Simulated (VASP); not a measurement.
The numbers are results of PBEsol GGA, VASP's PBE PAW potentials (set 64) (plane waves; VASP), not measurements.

The input files of a VASP run:

INCAR:
```
ENCUT = 300   ! plane-wave cut-off (eV)
LREAL = .False.   ! projection in real space or not
LWAVE = .False.
ISMEAR = 0   ! Gaussian
NELM = 100
LMAXMIX = 6
LASPH = .True.
GGA = PS
LCHARG = .False.
SIGMA = 0.02   ! width (eV)
PREC = Accurate
ALGO = Normal   ! blocked Davidson
ISIF = 2
SYSTEM = PtAs2
EDIFF = 1E-6   ! SCF stop (eV)
```

**KPOINTS**
```
Automatic mesh
0
Gamma
5 5 5
0 0 0
```

**POSCAR**
```
PtAs2
1
    5.9455230000     0.0000000000     0.0000000000
    0.0000000000     5.9455230000     0.0000000000
    0.0000000000     0.0000000000     5.9455230000
As Pt
8 4
Direct
  0.6170000000   0.8830000000   0.1170000000
  0.1170000000   0.6170000000   0.8830000000
  0.6170000000   0.6170000000   0.6170000000
  0.3830000000   0.3830000000   0.3830000000
  0.8830000000   0.1170000000   0.6170000000
  0.8830000000   0.3830000000   0.1170000000
  0.1170000000   0.8830000000   0.3830000000
  0.3830000000   0.1170000000   0.8830000000
  0.0000000000   0.5000000000   0.5000000000
  0.5000000000   0.0000000000   0.5000000000
  0.0000000000   0.0000000000   0.0000000000
  0.5000000000   0.5000000000   0.0000000000
```

POTCAR, in this order: As Pt (PBE.64 set). Program: vasp_std.

The run wrote:

### OUTCAR
```
 ion  position               nearest neighbor table
   1  0.617  0.883  0.117-   8 2.41  10 2.48  11 2.48  12 2.48
   2  0.117  0.617  0.883-   6 2.41   9 2.48  11 2.48  12 2.48
   3  0.617  0.617  0.617-   4 2.41  12 2.48  10 2.48   9 2.48
   4  0.383  0.383  0.383-   3 2.41  12 2.48  10 2.48   9 2.48
   5  0.883  0.117  0.617-   7 2.41  11 2.48  10 2.48   9 2.48
   6  0.883  0.383  0.117-   2 2.41   9 2.48  11 2.48  12 2.48
   7  0.117  0.883  0.383-   5 2.41  11 2.48  10 2.48   9 2.48
   8  0.383  0.117  0.883-   1 2.41  10 2.48  11 2.48  12 2.48
   9  0.000  0.500  0.500-   2 2.48   6 2.48   4 2.48   5 2.48   3 2.48   7 2.48
  10  0.500  0.000  0.500-   1 2.48   8 2.48   4 2.48   5 2.48   7 2.48   3 2.48
  11  0.000  0.000  0.000-   5 2.48   7 2.48   1 2.48   6 2.48   2 2.48   8 2.48
  12  0.500  0.500  0.000-   3 2.48   4 2.48   1 2.48   2 2.48   6 2.48   8 2.48
  LATTYP: Found a simple cubic cell.
 ALAT       =     5.9455230000
 Subroutine PRICEL returns:
 Original cell was already a primitive cell.
 Subroutine GETGRP returns: Found 24 space group operations
The static configuration has the point symmetry S_6 .
 The point group associated with its full space group is T_h .
The dynamic configuration has the point symmetry S_6 .
 Subroutine INISYM returns: Found 24 space group operations
 Subroutine IBZKPT returns following result:
 Found     11 irreducible k-points:

...
```

File OSZICAR:
```
       N       E                     dE             d eps       ncg     rms          rms(c)
DAV:   1     0.293099393967E+03    0.29310E+03   -0.26010E+04  1056   0.952E+02
DAV:   2    -0.604110370145E+02   -0.35351E+03   -0.33778E+03  1248   0.217E+02
DAV:   3    -0.786313903779E+02   -0.18220E+02   -0.17832E+02  1240   0.480E+01
DAV:   4    -0.790814009853E+02   -0.45001E+00   -0.44765E+00  1280   0.752E+00
DAV:   5    -0.790930231526E+02   -0.11622E-01   -0.11617E-01  1240   0.110E+00    0.241E+01
DAV:   6    -0.760053626192E+02    0.30877E+01   -0.23439E+01  1232   0.262E+01    0.944E+00
DAV:   7    -0.754701619940E+02    0.53520E+00   -0.35215E+00  1168   0.106E+01    0.550E+00
DAV:   8    -0.753495297615E+02    0.12063E+00   -0.32687E-01  1232   0.214E+00    0.121E+00
DAV:   9    -0.753303591742E+02    0.19171E-01   -0.57498E-02  1216   0.139E+00    0.328E-01
DAV:  10    -0.753306576562E+02   -0.29848E-03   -0.51716E-03  1216   0.287E-01    0.102E-01
DAV:  11    -0.753306582384E+02   -0.58221E-06   -0.70626E-04  1264   0.132E-01    0.234E-02
DAV:  12    -0.753306432259E+02    0.15013E-04   -0.10090E-04  1208   0.550E-02    0.551E-03
DAV:  13    -0.753306436565E+02   -0.43069E-06   -0.87674E-06  1224   0.100E-02
   1 F= -.75330644E+02 E0= -.75330644E+02  d E =-.651709E-16
```

File OUTCAR:
```
------------------------ aborting loop because EDIFF is reached ----------------------------------------
  FORCE on cell =-STRESS in cart. coord.  units (eV):
  Direction    XX          YY          ZZ          XY          YZ          ZX
  --------------------------------------------------------------------------------------
  Total        3.8176621      3.8176621      3.8176621     -0.0000000      0.0000000      0.0000000
  in kB       29.1030083     29.1030083     29.1030083     -0.0000000      0.0000000      0.0000000
  external PRESSURE =      29.1030083 kB  Pullay stress =       0.0000000 kB
  volume of cell :      210.17
      direct lattice vectors                 reciprocal lattice vectors
     5.945523000  0.000000000  0.000000000     0.168193782  0.000000000  0.000000000
     0.000000000  5.945523000  0.000000000     0.000000000  0.168193782  0.000000000
     0.000000000  0.000000000  5.945523000     0.000000000  0.000000000  0.168193782
  FREE ENERGIE OF THE ION-ELECTRON SYSTEM (eV)
  ---------------------------------------------------
  free  energy   TOTEN  =       -75.3306436565 eV

  energy  without entropy=      -75.3306436565  energy(sigma->0) =      -75.33064366
```
(Selected blocks of OUTCAR.)

At this cut-off the stress carries a Pulay error, which pulls relaxed volumes low.

The structure is a typed PtAs2 crystal. The cell was not relaxed at this level.
